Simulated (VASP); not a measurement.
# LaPb3 (Pm-3m) in VASP: further runs

The runs below take LaPb3 through single point, with PBEsol.

Program: VASP 6.6.1. These are calculated values, not measurements. Logs are shortened: lines on timing, memory, paths and dates and some standing lists are left out, and cuts for length are marked.

**1. The cell of the first run**

The structure is cubic, space group Pm-3m (No. 221). Conventional cell: a = 4.814 Å, b = 4.814 Å, c = 4.814 Å, α = 90.00°, β = 90.00°, γ = 90.00°. Within 4.5 Å of La (site symmetry m-3m) lie 12 Pb at 3.40 Å. Within 4.5 Å of Pb (site symmetry 4/mmm) lie 4 La at 3.40 Å and 8 Pb at 3.40 Å.

**2. Single point, PBEsol (27.90 Å³/atom)**

Input file INCAR:

```
SYSTEM = LaPb3
  PREC = Accurate
  ENCUT = 520
  EDIFF = 1E-6
  ISMEAR = 0
  SIGMA = 0.05
  LREAL = .FALSE.
  LASPH = .TRUE.
  NELM = 80
  ALGO = Normal
  ISIF = 2
  LWAVE = .FALSE.
  LCHARG = .FALSE.
  GGA = PS
  NBANDS = 34
```

Input file KPOINTS:

```
Automatic mesh
0
G
  6 6 6
  0 0 0
```

Input file POSCAR:

```
LaPb3
1.0
    4.8143410186      0.0000000000      0.0000000000
    0.0000000000      4.8143410186      0.0000000000
    0.0000000000      0.0000000000      4.8143410186
La Pb
1 3
Direct
    0.0000000000      0.0000000000      0.0000000000
    0.0000000000      0.5000000000      0.5000000000
    0.5000000000      0.5000000000      0.0000000000
    0.5000000000      0.0000000000      0.5000000000
```

Potentials or basis: VASP PAW PBE potentials, release 64 (La, Pb_d).

The run is started by

```bash
cat potpaw_PBE.64/La/POTCAR potpaw_PBE.64/Pb_d/POTCAR > POTCAR
mpirun -np 1 vasp_std > vasp.out
```

OUTCAR:

```text
SYSTEM = LaPb3
   PREC = Accurate
   ENCUT = 520
   EDIFF = 1E-6
   ISMEAR = 0
   LREAL = .FALSE.
   LASPH = .TRUE.
   NELM = 80
   ISIF = 2
   GGA = PS

 ion  position               nearest neighbor table
   1  0.000  0.000  0.000-   2 3.40   3 3.40   4 3.40   2 3.40   4 3.40   2 3.40   3 3.40   2 3.40
                             3 3.40   4 3.40   4 3.40   3 3.40
   2  0.000  0.500  0.500-   1 3.40   3 3.40   4 3.40   1 3.40   3 3.40   1 3.40   4 3.40   1 3.40
                             3 3.40   4 3.40   3 3.40   4 3.40
   3  0.500  0.500  0.000-   1 3.40   2 3.40   4 3.40   2 3.40   4 3.40   1 3.40   4 3.40   4 3.40
                             1 3.40   2 3.40   2 3.40   1 3.40
   4  0.500  0.000  0.500-   1 3.40   2 3.40   3 3.40   1 3.40   3 3.40   2 3.40   3 3.40   3 3.40
                             1 3.40   2 3.40   1 3.40   2 3.40

  LATTYP: Found a simple cubic cell.
 ALAT       =     4.8143410186

  Lattice vectors:

 A1 = (   4.8143410186,   0.0000000000,   0.0000000000)
 A2 = (   0.0000000000,   4.8143410186,   0.0000000000)
 A3 = (   0.0000000000,   0.0000000000,   4.8143410186)

Analysis of symmetry for initial positions (statically):
=====================================================================
 Subroutine PRICEL returns:
 Original cell was already a primitive cell.

 Routine SETGRP: Setting up the symmetry group for a
 simple cubic supercell.

 Subroutine GETGRP returns: Found 48 space group operations
 (whereof 48 operations were pure point group operations)
 out of a pool of 48 trial point group operations.

The static configuration has the point symmetry O_h .

Analysis of symmetry for dynamics (positions and initial velocities):
=====================================================================
 Subroutine PRICEL returns:
 Original cell was already a primitive cell.

 Routine SETGRP: Setting up the symmetry group for a
 simple cubic supercell.

 Subroutine GETGRP returns: Found 48 space group operations
 (whereof 48 operations were pure point group operations)
 out of a pool of 48 trial point group operations.

The dynamic configuration has the point symmetry O_h .

 Subroutine INISYM returns: Found 48 space group operations
 (whereof 48 operations are pure point group operations),
 and found     1 'primitive' translations

----------------------------------------------------------------------------------------

                                     Primitive cell

  volume of cell :     111.5862

  direct lattice vectors                    reciprocal lattice vectors
     4.814341019  0.000000000  0.000000000     0.207712747  0.000000000  0.000000000
[... 90 lines left out ...]
   NFREE  =      0    steps in history (QN), initial steepest desc. (CG)
   ISIF   =      2    stress and relaxation
   ISYM   =      2    0-nonsym 1-usesym 2-fastsym
   POTIM  = 0.5000    time-step for ionic-motion
   TEBEG  =    0.0;   TEEND  =   0.0 temperature during run
   PSTRESS=    0.0 pullay stress
   NELECT =      53.0000    total number of electrons
   NUPDOWN=      -1.0000    fix difference up-down
   EMIN   =  10.00;   EMAX   =-10.00  energy-range for DOS
   EFERMI =   0.00;   METHOD = LEGACY
   ISMEAR =     0;   SIGMA  =   0.05  broadening in eV -4-tet -1-fermi 0-gaus
   EFERMI_NEDOS =   21; number of points for ismear=-14 and -15
   IALGO  =     38    algorithm
   IMIX   =      4    mixing-type and parameters
     AMIX     =   0.40;   BMIX     =  1.00
     AMIX_MAG =   1.60;   BMIX_MAG =  1.00
  volume/ion in A,a.u.               =      27.90       188.26
  Fermi-wavevector in a.u.,A,eV,Ry     =   1.277311  2.413768 22.198218  1.631523
  Thomas-Fermi vector in A             =   2.409918
   LORBIT       =      0    0 simple, 1 ext, 2 COOP (PROOUT), +10 PAW based schemes
   GGA     = PS    functional components
   LHFCALC =     F    Hartree Fock is set to
   AEXX    =    0.0000 exact exchange contribution
   IVDW    =     0    specifies the selected vdW correction
   LEPSILON=     F    determine dielectric tensor
   LRPA    =     F    only Hartree local field effects (RPA)
 non-spin polarized calculation
 Gauss-broadening in eV      SIGMA  =   0.05
  energy-cutoff  :      520.00
  volume of cell :      111.59
 maximum number of plane-waves:      3028
 NGX is ok and might be reduce to    36
   NGX = 17   NGY = 17   NGZ = 17

 number of electron      53.0000027 magnetization

 Free energy of the ion-electron system (eV)
  ---------------------------------------------------
  ext. energy  EPLUGINS =         0.00000000
  ---------------------------------------------------
  free energy    TOTEN  =       -19.24441472 eV

  energy without entropy =      -19.24224099  energy(sigma->0) =      -19.24332785

 E-fermi :   8.9268     XC(G=0): -10.7973

 val. band max:        8.7744214523   @ k =   0.5000   0.1667   0.1667
 cond. band min:       8.9443713352   @ k =   0.3333   0.0000   0.0000
 fundamental gap:      0.1699498829
 Fermi energy:         8.9267826585

 k-point     1 :       0.0000    0.0000    0.0000
  band No.  band energies     occupation
      1     -23.9960      2.00000
      2      -8.2472      2.00000
      3      -8.2472      2.00000
      4      -8.2472      2.00000
      5      -8.2312      2.00000
      6      -8.0604      2.00000
[... 729 lines left out ...]
     33      10.9258      0.00000
     34      11.7186      0.00000

------------------------ aborting loop because EDIFF is reached ----------------------------------------

  FORCE on cell =-STRESS in cart. coord.  units (eV):
  Direction    XX          YY          ZZ          XY          YZ          ZX
  --------------------------------------------------------------------------------------
  -------------------------------------------------------------------------------------
  Total        1.7115428      1.7115428      1.7115428      0.0000000      0.0000000     -0.0000000
  in kB       24.5746752     24.5746752     24.5746752      0.0000000      0.0000000     -0.0000000
  external PRESSURE =      24.5746752 kB  Pullay stress =       0.0000000 kB

 VOLUME and BASIS-vectors are now :
 -----------------------------------------------------------------------------
  energy-cutoff  :      520.00
  volume of cell :      111.59
      direct lattice vectors                 reciprocal lattice vectors
     4.814341019  0.000000000  0.000000000     0.207712747  0.000000000  0.000000000
     0.000000000  4.814341019  0.000000000     0.000000000  0.207712747  0.000000000
     0.000000000  0.000000000  4.814341019     0.000000000  0.000000000  0.207712747

 POSITION                                       TOTAL-FORCE (eV/Angst)
 -----------------------------------------------------------------------------------
      0.00000      0.00000      0.00000         0.000000      0.000000      0.000000
      0.00000      2.40717      2.40717         0.000000      0.000000      0.000000
      2.40717      2.40717      0.00000         0.000000      0.000000      0.000000
      2.40717      0.00000      2.40717         0.000000      0.000000      0.000000
 -----------------------------------------------------------------------------------
    total drift:                                0.000000      0.000000      0.000000

  FREE ENERGIE OF THE ION-ELECTRON SYSTEM (eV)
  ---------------------------------------------------
  free  energy   TOTEN  =       -19.2444147155 eV

  energy  without entropy=      -19.2422409939  energy(sigma->0) =      -19.24332785
```

OSZICAR:

```text
N       E                     dE             d eps       ncg     rms          rms(c)
DAV:   1     0.637185101518E+03    0.63719E+03   -0.23159E+04  1376   0.223E+03
DAV:   2     0.857537840033E+02   -0.55143E+03   -0.53087E+03  1362   0.450E+02
DAV:   3    -0.113277780912E+02   -0.97082E+02   -0.94826E+02  1620   0.232E+02
DAV:   4    -0.193057289264E+02   -0.79780E+01   -0.77190E+01  2116   0.685E+01
DAV:   5    -0.196896419440E+02   -0.38391E+00   -0.38263E+00  2460   0.125E+01    0.342E+00
DAV:   6    -0.192851151422E+02    0.40453E+00   -0.22126E+00  2136   0.147E+01    0.188E+00
DAV:   7    -0.192582702681E+02    0.26845E-01   -0.20879E-01  2124   0.378E+00    0.105E+00
DAV:   8    -0.192445196753E+02    0.13751E-01   -0.72586E-02  2158   0.205E+00    0.185E-01
DAV:   9    -0.192437008410E+02    0.81883E-03   -0.10505E-02  2328   0.122E+00    0.110E-01
DAV:  10    -0.192443252401E+02   -0.62440E-03   -0.46009E-03  2122   0.470E-01    0.584E-02
DAV:  11    -0.192443027892E+02    0.22451E-04   -0.76293E-04  2462   0.262E-01    0.479E-02
DAV:  12    -0.192443008918E+02    0.18974E-05   -0.44341E-05  1870   0.428E-02    0.507E-02
DAV:  13    -0.192443289013E+02   -0.28010E-04   -0.27545E-04  2184   0.152E-01    0.354E-02
DAV:  14    -0.192443914721E+02   -0.62571E-04   -0.16837E-04  1960   0.669E-02    0.264E-02
DAV:  15    -0.192443971886E+02   -0.57165E-05   -0.74287E-05  2240   0.578E-02    0.180E-02
DAV:  16    -0.192444111816E+02   -0.13993E-04   -0.51321E-05  2048   0.369E-02    0.969E-03
DAV:  17    -0.192444141306E+02   -0.29490E-05   -0.12714E-05  2120   0.244E-02    0.774E-03
DAV:  18    -0.192444147155E+02   -0.58493E-06   -0.17034E-06  1448   0.111E-02
   1 F= -.19244415E+02 E0= -.19243328E+02  d E =-.217372E-02
```

It took 68 s on 1 thread of Oxide Virtual Turin-like, shared host; peak memory 0.21 GiB.

Results:

```yaml
Free_energy: -19.2444 eV
Pressure: 2.5 GPa
Band_gap_on_the_k_mesh: zero (an odd number of electrons rules out a gap without spin polarisation)
```

Caveat: the PAW data sets were made with another functional, which shifts forces and pressure a little; spin-orbit coupling is left out, which moves the levels of the heavy elements.

**3. Single point, PBEsol (28.48 Å³/atom)**

This run uses another cell than the first one, of 28.48 Å³/atom.

Input file INCAR:

```
SYSTEM = LaPb3
  ALGO = Normal
  EDIFF = 1E-7
  ENCUT = 520
  GGA = PS
  ISIF = 2
  ISMEAR = 0
  LASPH = .TRUE.
  LCHARG = .FALSE.
  LREAL = .FALSE.
  LWAVE = .FALSE.
  NBANDS = 34
  NELM = 100
  PREC = Accurate
  SIGMA = 0.05
```

Input file KPOINTS:

```
k-points
0
G
  6 6 6
  0 0 0
```

Input file POSCAR:

```
LaPb3
1.0
    4.8475444197      0.0000000000      0.0000000000
    0.0000000000      4.8475444197      0.0000000000
    0.0000000000      0.0000000000      4.8475444197
La Pb
1 3
Direct
    0.0000000000      0.0000000000      0.0000000000
    0.0000000000      0.5000000000      0.5000000000
    0.5000000000      0.5000000000      0.0000000000
    0.5000000000      0.0000000000      0.5000000000
```

Potentials or basis: VASP PAW PBE potentials, release 64 (La, Pb_d).

The run is started by

```bash
cat potpaw_PBE.64/La/POTCAR potpaw_PBE.64/Pb_d/POTCAR > POTCAR
mpirun -np 1 vasp_std > vasp.out
```

Wall time 64 s (1 thread of Oxide Virtual Turin-like, shared host); peak memory 0.22 GiB.

Results (log left out):

```yaml
Free_energy: -19.2713 eV
Pressure: 1.1 GPa
Band_gap_on_the_k_mesh: zero (an odd number of electrons rules out a gap without spin polarisation)
```

Levels at points of the mesh, in eV from the Fermi level:
```
           k point  band 24  band 25  band 26  band 27  band 28  band 29
(0.00, 0.00, 0.00)    -2.56    -2.56     0.76     0.76     0.76     1.52
(0.50, 0.00, 0.00)    -2.60    -1.92    -0.22     0.03     0.03     0.78
(0.50, 0.50, 0.00)    -1.47    -1.47    -1.17     0.11     0.32     0.32
(0.50, 0.50, 0.50)    -2.73    -2.73    -2.73     1.69     1.69     1.69
```

Caveat: the PAW data sets were made with another functional, which shifts forces and pressure a little; spin-orbit coupling is left out, which moves the levels of the heavy elements.

(Continued in part 2 of 3.)

The gap in the log of VASP goes by the Fermi energy; the results here count the filled bands.